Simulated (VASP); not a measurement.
# MnCuO2 (Crednerite): structure and properties in VASP, part 3 of 10

How well does PBEsol + U reproduce what experiment finds for MnCuO2 (Crednerite)? The cell is relaxed first, and properties follow on it. The start is a cell from a database of measured crystal structures.

VASP 6.6.1; PBEsol, DFT+U (Cu d 5 eV, Mn d 4 eV), spin-polarised from a ferromagnetic start; plane waves and PAW (Mn_pv, Cu, O).

Still holding for the runs below: The cell holds one magnetic atom, so no antiferromagnetic order fits into it.

So far, gap on the k-mesh (eV): step 2 (relaxing cell and atoms (PBEsol + U)) 0.405.

The database entry behind the starting cell differs from later determinations by our own check (a about 1 % short, old inner coordinates), so it need not match the best structure at ambient conditions.

## (3) Second relaxation

The basis stayed that of the start cell while the cell moved. A rerun from the cell reached resets it; the error of the finite cutoff stays.

Input file INCAR:

```
SYSTEM = MnCuO2
PREC = Accurate
ENCUT = 520
EDIFF = 1E-06
NELM = 100
ISMEAR = 0
SIGMA = 0.05
LREAL = .FALSE.
ALGO = Normal
GGA = PS
NBANDS = 26
ISPIN = 2
MAGMOM = 4 0.6 0 0
LDAU = .TRUE.
LDAUTYPE = 2
LDAUL = 2 2 -1
LDAUU = 4 5 0
LDAUJ = 0 0 0
LDAUPRINT = 1
LASPH = .TRUE.
LMAXMIX = 4
LORBIT = 11
LWAVE = .FALSE.
LCHARG = .FALSE.
KPAR = 4
IBRION = 2
NSW = 60
ISIF = 3
EDIFFG = -0.01
```

Input file POSCAR:

```
MnCuO2
1.0
    2.7926571158     -1.4583286311      0.0299771144
    2.7926571158      1.4583286311      0.0299771144
   -1.4439861849      0.0000000000      5.6408443961
Mn Cu O
1 1 2
Direct
    0.0000000000      0.0000000000      0.0000000000
    0.5000000000      0.5000000000      0.5000000000
    0.4021530575      0.4021530575      0.1806834249
    0.5978469425      0.5978469425      0.8193165751
```

Input file KPOINTS:

```
Automatic mesh
0
Gamma
9 9 4
0 0 0
```

PAW data sets: Mn_pv, Cu and O (PBE family, release 64).

Run with:

```bash
$ mpirun -np 4 vasp_std
```

Log:

```text
[banner, memory and clock lines left out]
running    4 mpi-ranks, on    1 nodes
 distrk:  each k-point on    1 cores,    4 groups
 distr:  one band on    1 cores,    1 groups

 POSCAR found type information on POSCAR MnCuO
 POSCAR found :  3 types and       4 ions
 [... a notice as in an earlier step ...]

 LDA part: xc-table for (Slater+PW92), standard interpolation
 POSCAR, INCAR and KPOINTS ok, starting setup
 FFT: planning ... GRIDC
 FFT: planning ... GRID_SOFT
 FFT: planning ... GRID
 WAVECAR not read
 entering main loop
       N       E                     dE             d eps       ncg     rms          rms(c)
DAV:   1     0.364806769968E+03    0.36481E+03   -0.19053E+04 10496   0.189E+03
DAV:   2     0.896236791704E+01   -0.35584E+03   -0.33333E+03 10252   0.440E+02
DAV:   3    -0.284849427790E+02   -0.37447E+02   -0.36392E+02 11670   0.154E+02
DAV:   4    -0.296473594282E+02   -0.11624E+01   -0.11585E+01 11720   0.281E+01
DAV:   5    -0.296788151170E+02   -0.31456E-01   -0.31436E-01 12172   0.495E+00    0.231E+01
DAV:   6    -0.258104123682E+02    0.38684E+01   -0.31721E+01 14538   0.812E+01    0.204E+01
DAV:   7    -0.257406800816E+02    0.69732E-01   -0.41590E+00 11836   0.389E+01    0.117E+01
DAV:   8    -0.257885792615E+02   -0.47899E-01   -0.71130E-01 12692   0.733E+00    0.704E+00
DAV:   9    -0.257587745322E+02    0.29805E-01   -0.10201E-01 15528   0.883E+00    0.138E+00
DAV:  10    -0.257623379479E+02   -0.35634E-02   -0.36645E-02 12768   0.421E+00    0.278E-01
DAV:  11    -0.257629160706E+02   -0.57812E-03   -0.29339E-03 12658   0.553E-01    0.129E-01
DAV:  12    -0.257629845071E+02   -0.68436E-04   -0.43788E-04 13868   0.406E-01    0.769E-02
DAV:  13    -0.257629999931E+02   -0.15486E-04   -0.11581E-04 14056   0.218E-01    0.267E-02
DAV:  14    -0.257630065511E+02   -0.65580E-05   -0.15826E-05 13760   0.935E-02    0.932E-03
DAV:  15    -0.257630069023E+02   -0.35124E-06   -0.27623E-06  8860   0.264E-02
   1 F= -.25763007E+02 E0= -.25763007E+02  d E =-.257630E+02  mag=     4.0000
 curvature:   0.00 expect dE= 0.000E+00 dE for cont linesearch  0.000E+00
 trial: gam= 0.00000 g(F)=  0.100E-05 g(S)=  0.252E-05 ort = 0.000E+00 (trialstep = 0.100E+01)
 search vector abs. value=  0.352E-05
 reached required accuracy - stopping structural energy minimisation
```

The job ended after 34 s (4 MPI ranks of AMD EPYC 9R45, shared host; peak memory 1.2 GiB).

From OUTCAR (step 3):

```text
  LATTYP: Found a base centered monoclinic cell.
 ALAT       =     5.5856360045
 B/A-ratio  =     0.5221710222
 C/A-ratio  =     1.0424476583
 COS(beta)  =    -0.2375784951

The static configuration has the point symmetry C_2h.

 Found     95 irreducible k-points:

   ENCUT  =  520.0 eV  38.22 Ry    6.18 a.u.   5.86  5.86 10.83*2*pi/ulx,y,z

   NELECT =      36.0000    total number of electrons

atom =   1  type =  1  l = 2

 onsite density matrix

spin component  1

  0.8025  0.2082  0.0000  0.0000  0.0000
  0.2082  0.6654  0.0000  0.0000  0.0000
  0.0000  0.0000  0.9553 -0.0050  0.0011
  0.0000  0.0000 -0.0050  0.9664  0.0096
  0.0000  0.0000  0.0011  0.0096  0.9705

spin component  2

  0.1189 -0.0983  0.0000  0.0000  0.0000
 -0.0983  0.1753  0.0000  0.0000  0.0000
  0.0000  0.0000  0.0401 -0.0039  0.0061
  0.0000  0.0000 -0.0039  0.0899  0.0361
  0.0000  0.0000  0.0061  0.0361  0.0891

 occupancies and eigenvectors

  o =  0.0370  v =  0.0000  0.0000  0.0000  0.0000  0.0000  0.0000  0.0000  0.9182  0.2675 -0.2922      0.0000  0.0000  0.0000  0.0000  0.0000  0.0000  0.0000  0.0000  0.0000  0.0000
  o =  0.0448  v =  0.0000  0.0000  0.0000  0.0000  0.0000 -0.7988 -0.6016  0.0000  0.0000  0.0000      0.0000  0.0000  0.0000  0.0000  0.0000  0.0000  0.0000  0.0000  0.0000  0.0000
  o =  0.0565  v =  0.0000  0.0000  0.0000  0.0000  0.0000  0.0000  0.0000 -0.3958  0.6516 -0.6472      0.0000  0.0000  0.0000  0.0000  0.0000  0.0000  0.0000  0.0000  0.0000  0.0000
  o =  0.1257  v =  0.0000  0.0000  0.0000  0.0000  0.0000  0.0000  0.0000  0.0172  0.7099  0.7041      0.0000  0.0000  0.0000  0.0000  0.0000  0.0000  0.0000  0.0000  0.0000  0.0000
  o =  0.2494  v =  0.0000  0.0000  0.0000  0.0000  0.0000 -0.6016  0.7988  0.0000  0.0000  0.0000      0.0000  0.0000  0.0000  0.0000  0.0000  0.0000  0.0000  0.0000  0.0000  0.0000
  o =  0.5147  v =  0.5862 -0.8102  0.0000  0.0000  0.0000  0.0000  0.0000  0.0000  0.0000  0.0000      0.0000  0.0000  0.0000  0.0000  0.0000  0.0000  0.0000  0.0000  0.0000  0.0000
  o =  0.9520  v =  0.0000  0.0000  0.8227  0.4830 -0.2999  0.0000  0.0000  0.0000  0.0000  0.0000      0.0000  0.0000  0.0000  0.0000  0.0000  0.0000  0.0000  0.0000  0.0000  0.0000
  o =  0.9531  v = -0.8102 -0.5862  0.0000  0.0000  0.0000  0.0000  0.0000  0.0000  0.0000  0.0000      0.0000  0.0000  0.0000  0.0000  0.0000  0.0000  0.0000  0.0000  0.0000  0.0000
  o =  0.9618  v =  0.0000  0.0000 -0.5596  0.5948 -0.5772  0.0000  0.0000  0.0000  0.0000  0.0000      0.0000  0.0000  0.0000  0.0000  0.0000  0.0000  0.0000  0.0000  0.0000  0.0000
  o =  0.9785  v =  0.0000  0.0000 -0.1005  0.6426  0.7596  0.0000  0.0000  0.0000  0.0000  0.0000      0.0000  0.0000  0.0000  0.0000  0.0000  0.0000  0.0000  0.0000  0.0000  0.0000

atom =   2  type =  2  l = 2

 onsite density matrix

spin component  1

  0.9521 -0.0021  0.0000  0.0000  0.0000
 -0.0021  0.9534  0.0000  0.0000  0.0000
  0.0000  0.0000  0.8703 -0.0058 -0.0022
  0.0000  0.0000 -0.0058  0.9632  0.0005
  0.0000  0.0000 -0.0022  0.0005  0.9515

spin component  2

  0.9528  0.0007  0.0000  0.0000  0.0000
  0.0007  0.9688  0.0000  0.0000  0.0000
  0.0000  0.0000  0.8709 -0.0075 -0.0012
  0.0000  0.0000 -0.0075  0.9691  0.0007
  0.0000  0.0000 -0.0012  0.0007  0.9524

 occupancies and eigenvectors

  o =  0.8699  v =  0.0000  0.0000  0.9978  0.0614  0.0266  0.0000  0.0000  0.0000  0.0000  0.0000      0.0000  0.0000  0.0000  0.0000  0.0000  0.0000  0.0000  0.0000  0.0000  0.0000
  o =  0.8703  v =  0.0000  0.0000  0.0000  0.0000  0.0000  0.0000  0.0000  0.9970  0.0757  0.0135      0.0000  0.0000  0.0000  0.0000  0.0000  0.0000  0.0000  0.0000  0.0000  0.0000
  o =  0.9505  v = -0.8073 -0.5901  0.0000  0.0000  0.0000  0.0000  0.0000  0.0000  0.0000  0.0000      0.0000  0.0000  0.0000  0.0000  0.0000  0.0000  0.0000  0.0000  0.0000  0.0000
  o =  0.9515  v =  0.0000  0.0000  0.0231  0.0567 -0.9981  0.0000  0.0000  0.0000  0.0000  0.0000      0.0000  0.0000  0.0000  0.0000  0.0000  0.0000  0.0000  0.0000  0.0000  0.0000
  o =  0.9524  v =  0.0000  0.0000  0.0000  0.0000  0.0000  0.0000  0.0000  0.0100  0.0458 -0.9989      0.0000  0.0000  0.0000  0.0000  0.0000  0.0000  0.0000  0.0000  0.0000  0.0000
  o =  0.9527  v =  0.0000  0.0000  0.0000  0.0000  0.0000 -0.9989  0.0463  0.0000  0.0000  0.0000      0.0000  0.0000  0.0000  0.0000  0.0000  0.0000  0.0000  0.0000  0.0000  0.0000
  o =  0.9549  v = -0.5901  0.8073  0.0000  0.0000  0.0000  0.0000  0.0000  0.0000  0.0000  0.0000      0.0000  0.0000  0.0000  0.0000  0.0000  0.0000  0.0000  0.0000  0.0000  0.0000
  o =  0.9636  v =  0.0000  0.0000 -0.0628  0.9965  0.0552  0.0000  0.0000  0.0000  0.0000  0.0000      0.0000  0.0000  0.0000  0.0000  0.0000  0.0000  0.0000  0.0000  0.0000  0.0000
  o =  0.9689  v =  0.0000  0.0000  0.0000  0.0000  0.0000  0.0463  0.9989  0.0000  0.0000  0.0000      0.0000  0.0000  0.0000  0.0000  0.0000  0.0000  0.0000  0.0000  0.0000  0.0000
  o =  0.9698  v =  0.0000  0.0000  0.0000  0.0000  0.0000  0.0000  0.0000 -0.0762  0.9961  0.0449      0.0000  0.0000  0.0000  0.0000  0.0000  0.0000  0.0000  0.0000  0.0000  0.0000

 E-fermi :   5.0695

 spin component 1
 k-point     1 :       0.0000    0.0000    0.0000
  band No.  band energies     occupation
    ...
     16       2.0837      1.00000
     17       2.1811      1.00000
     18       2.2831      1.00000
     19       2.3611      1.00000
     20       4.8781      1.00000
     21       6.5819      0.00000
     22       6.9990      0.00000
     23      10.9865      0.00000
     24      12.7769      0.00000
     25      17.7051      0.00000
    ...

 k-point     2 :       0.1111   -0.0000    0.0000
  band No.  band energies     occupation
    ...
     16       2.0449      1.00000
     17       2.1091      1.00000
     18       2.2630      1.00000
     19       2.6266      1.00000
     20       4.7026      1.00000
     21       6.2758      0.00000
     22       7.2832      0.00000
     23      11.4905      0.00000
     24      12.9707      0.00000
     25      17.9365      0.00000
    ...

 k-point     3 :       0.2222   -0.0000    0.0000
  band No.  band energies     occupation
    ...
     16       2.1226      1.00000
     17       2.3803      1.00000
     18       2.6387      1.00000
     19       2.9626      1.00000
     20       4.2925      1.00000
     21       5.8082      0.00000
     22       7.7819      0.00000
     23      12.5497      0.00000
     24      13.3798      0.00000
     25      16.4538      0.00000
    ...

 k-point     4 :       0.3333   -0.0000    0.0000
  band No.  band energies     occupation
    ...
     16       2.3126      1.00000
     17       2.7067      1.00000
     18       3.0490      1.00000
     19       3.3769      1.00000
     20       3.9982      1.00000
     21       5.6616      0.00000
     22       8.1264      0.00000
     23      12.5911      0.00000
     24      13.6299      0.00000
     25      15.4399      0.00000
    ...

  Total       -0.0109036     -0.0014686      0.0093073      0.0000000      0.0000000     -0.0006709
  in kB       -0.3791772     -0.0510715      0.3236654      0.0000000      0.0000000     -0.0233304
  external PRESSURE =      -0.0355278 kB  Pullay stress =       0.0000000 kB

 POSITION                                       TOTAL-FORCE (eV/Angst)
 -----------------------------------------------------------------------------------
      0.00000      0.00000      0.00000         0.000000      0.000000     -0.000000
      2.07066      0.00000      2.85040         0.000000     -0.000000     -0.000000
      1.98525      0.00000      1.04332        -0.000288      0.000000     -0.003206
      2.15608      0.00000      4.65748         0.000288      0.000000      0.003206
 -----------------------------------------------------------------------------------
    total drift:                                0.000000     -0.000000      0.000000

  FREE ENERGIE OF THE ION-ELECTRON SYSTEM (eV)
  ---------------------------------------------------
  free  energy   TOTEN  =       -25.7630069023 eV

  energy  without entropy=      -25.7630069023  energy(sigma->0) =      -25.76300690

 total charge
# of ion       s       p       d       tot
------------------------------------------
    1        0.295   6.331   4.847  11.473
    2        0.428   0.331   9.381  10.139
    3        1.552   3.468   0.000   5.021
    4        1.552   3.468   0.000   5.021
--------------------------------------------------
tot          3.827  13.598  14.228  31.654

[... 6 parts as in an earlier step ...]

[... 11 further parts left out ...]
```

CONTCAR:

```
MnCuO2
   1.00000000000000
     2.7926571158000000   -1.4583286311000001    0.0299771144000000
     2.7926571158000000    1.4583286311000001    0.0299771144000000
    -1.4439861849000000    0.0000000000000000    5.6408443961000003
  Mn              Cu              O
     1     1     2
Direct
     0.0000000000000000    0.0000000000000000    0.0000000000000000
     0.5000000000000000    0.5000000000000000    0.5000000000000000
     0.4021530575000014    0.4021530575000014    0.1806834249000033
     0.5978469424999986    0.5978469424999986    0.8193165750999967
```

Little changed from the start: no atom moved by 0.005 Å and no cell edge by 0.1 %.

This step gave:

* pressure: -0.003553 GPa
* SCF cycles over all ionic steps: 15
* gap on the k-mesh: 0.4053 eV

It ends with a largest force of 0.003 eV/Å and a pressure of 0.00 GPa. The volume moved by under 0.01 %: the run met its threshold at the first step.

[end of part 3 of 10]

[Lines on the potential files, build, host, timing and source positions are cut from VASP's logs without a mark.]

[Logs are printed without paths, hosts, clocks, repeated set-up lines and the standing remarks that a program may print on its own settings, such as how far it seeks lower states.]

[Hosts, paths, dates, database ids (printed as entryN), source tags and the programs' standing remarks are cut or masked in the printed files.]

[A measured line is paired with the nearest computed mode of its activity, which favours agreement.]

[In band tables of VASP the shares of atoms and orbitals are scaled to a sum of 1 inside the atoms' spheres.]
